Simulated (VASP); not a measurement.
InP (space group P6_3mc): the formation energy from VASP (plane waves, PAW) at several levels of theory. This is the wurtzite form. The references are body-centred tetragonal indium and black phosphorus at the same level; no temperature or zero-point terms are added. Black phosphorus is made of weakly bound layers, and no dispersion term was used, so its layer spacing and binding are unreliable, and the formation energies carry that uncertainty. InP itself has no such layers.

```
level   formation energy (eV/atom)
------  --------------------------
PBEsol                      -0.199
r2SCAN                      -0.367
```

The cell of the PBEsol run:

```yaml
crystal:
  lattice:
    - [4.14964, 0.00000, 0.00000]
    - [-2.07482, 3.59369, 0.00000]
    - [0.00000, 0.00000, 6.80462]
  atoms:
    - { symbol: In, position: [0.66667, 0.33333, 0.50010] }
    - { symbol: In, position: [0.33333, 0.66667, 0.00010] }
    - { symbol: P, position: [0.66667, 0.33333, 0.87490] }
    - { symbol: P, position: [0.33333, 0.66667, 0.37490] }
```

Only levels that ran to the end are used. Left out are those held back, those with too coarse a band path, GW runs whose mesh misses a band edge, hybrids' fits of cells that aren't cubic and levels without matching references; a question may draw on a part of the rest.
